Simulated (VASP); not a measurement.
Method: PBEsol GGA, VASP's PBE PAW potentials (set 64) (plane waves; VASP 6.6.1).

VASP ran on this input.

**KPOINTS**
```
k-points along high-symmetry lines
15
Line-mode
Reciprocal
  0.000000   0.000000   0.000000 ! GAMMA
  0.000000   0.500000   0.000000 ! X

  0.000000   0.500000   0.000000 ! X
  0.500000   0.500000   0.000000 ! M

  0.500000   0.500000   0.000000 ! M
  0.000000   0.000000   0.000000 ! GAMMA

  0.000000   0.000000   0.000000 ! GAMMA
  0.500000   0.500000   0.500000 ! R

  0.500000   0.500000   0.500000 ! R
  0.000000   0.500000   0.000000 ! X

  0.500000   0.500000   0.500000 ! R
  0.500000   0.500000   0.000000 ! M
```

**INCAR**
```
ALGO = Normal
EDIFF = 1E-7
ENCUT = 400
GGA = PS
ICHARG = 11
ISMEAR = 0
LASPH = T
LCHARG = F
LMAXMIX = 4
LORBIT = 11
LREAL = F
LWAVE = F
NELM = 100
PREC = Accurate
SIGMA = 0.05
SYSTEM = Ag
```

File POSCAR:
```
Ag
2.6796780
  1.0000000557   0.0000000000   0.0000000000
  0.0000000000   1.0000000557   0.0000000000
  0.0000000000   0.0000000000   1.0000000557
Ag
1
Cartesian
  0.0000000000   0.0000000000   0.0000000000
```

POTCAR, in this order: Ag (PBE.64 set). Program: vasp_std. Read from the step before: CHGCAR.

Output of the run:

### OUTCAR
```
 ion  position               nearest neighbor table
   1  0.000  0.000  0.000-
  LATTYP: Found a simple cubic cell.
 ALAT       =     2.6796781493
 Subroutine PRICEL returns:
 Original cell was already a primitive cell.
 Subroutine GETGRP returns: Found 48 space group operations
The static configuration has the point symmetry O_h .
The dynamic configuration has the point symmetry O_h .
 Subroutine INISYM returns: Found 48 space group operations
   k-points           NKPTS =     90   k-points in BZ     NKDIM =     90   number of bands    NBANDS=      9
   number of dos      NEDOS =    301   number of ions     NIONS =      1
   total plane-waves  NPLWV =   5832
   dimension x,y,z NGX =    18 NGY =   18 NGZ =   18
   dimension x,y,z NGXF=    36 NGYF=   36 NGZF=   36
   ions per type =               1
   PREC   = accura    normal or accurate (medium, high low for compatibility)
   ISTART =      0    job   : 0-new  1-cont  2-samecut
   ICHARG =     11    charge: 1-file 2-atom 10-const
   ISPIN  =      1    spin polarized calculation?
   LNONCOLLINEAR =      F non collinear calculations
   LSORBIT =      F    spin-orbit coupling
   INIWAV =      1    electr: 0-lowe 1-rand  2-diag
   ENCUT  =  400.0 eV  29.40 Ry    5.42 a.u.   4.37  4.37  4.37*2*pi/ulx,y,z
   NELM   =    100;   NELMIN=  2; NELMDL= -5     # of ELM steps
...
```

**OSZICAR**
```
       N       E                     dE             d eps       ncg     rms          rms(c)
DAV:   1     0.342961553747E+02    0.34296E+02   -0.48888E+03  1796   0.863E+02
DAV:   2    -0.286153053605E+01   -0.37158E+02   -0.35462E+02  1684   0.178E+02
DAV:   3    -0.310279096100E+01   -0.24126E+00   -0.24119E+00  1956   0.171E+01
DAV:   4    -0.310340387557E+01   -0.61291E-03   -0.61290E-03  1821   0.772E-01
DAV:   5    -0.310341001596E+01   -0.61404E-05   -0.61401E-05  1875   0.701E-02
DAV:   6    -0.310341009043E+01   -0.74467E-07   -0.73752E-07  1792   0.665E-03
   1 F= -.31034101E+01 E0= -.31034101E+01  d E =-.257299E-10
```

### OUTCAR
```
 val. band max:        7.1711817216   @ k =   0.1786   0.5000   0.0000

 cond. band min:       7.5852411637   @ k =   0.1429   0.5000   0.1429



 k-point     1 :       0.0000    0.0000    0.0000
  band No.  band energies     occupation
      1      -0.2793      2.00000
      2       0.5401      2.00000
      3       0.5401      2.00000
      4       3.8753      2.00000
      5       3.8753      2.00000
      6       3.8753      2.00000
      7      21.0453      0.00000
      8      21.0453      0.00000
      9      21.0453      0.00000

 k-point     2 :       0.0000    0.0357    0.0000
  band No.  band energies     occupation
      1      -0.2488      2.00000
      2       0.5442      2.00000
      3       0.5606      2.00000
      4       3.8603      2.00000
      5       3.8603      2.00000
      6       3.8766      2.00000
      7      20.7179      0.00000
      8      21.0920      0.00000
      9      21.0920      0.00000

 k-point     3 :       0.0000    0.0714    0.0000
  band No.  band energies     occupation
      1      -0.1607      2.00000
      2       0.5562      2.00000
      3       0.6248      2.00000
      4       3.8156      2.00000
      5       3.8156      2.00000
      6       3.8804      2.00000
      7      19.9126      0.00000
      8      21.2311      0.00000
      9      21.2311      0.00000

 k-point     4 :       0.0000    0.1071    0.0000
  band No.  band energies     occupation
      1      -0.0262      2.00000
      2       0.5757      2.00000
      3       0.7413      2.00000
      4       3.7444      2.00000
      5       3.7444      2.00000
      6       3.8863      2.00000
      7      18.8857      0.00000
      8      21.4586      0.00000
      9      21.4586      0.00000

 k-point     5 :       0.0000    0.1429    0.0000
  band No.  band energies     occupation
      1       0.1354      2.00000
      2       0.6017      2.00000
      3       0.9258      2.00000
      4       3.6514      2.00000
...
```

The density is held fixed in this step, so its total energy and stress have no physical meaning. This crystal is a metal: the "val. band max" and "cond. band min" in the log are only the highest filled and lowest empty levels at the sampled k-points, not the edges of a gap.

The structure was generated: Ag was put into the simple-cubic type (Pm-3m), which need not be its known phase. It was relaxed first.
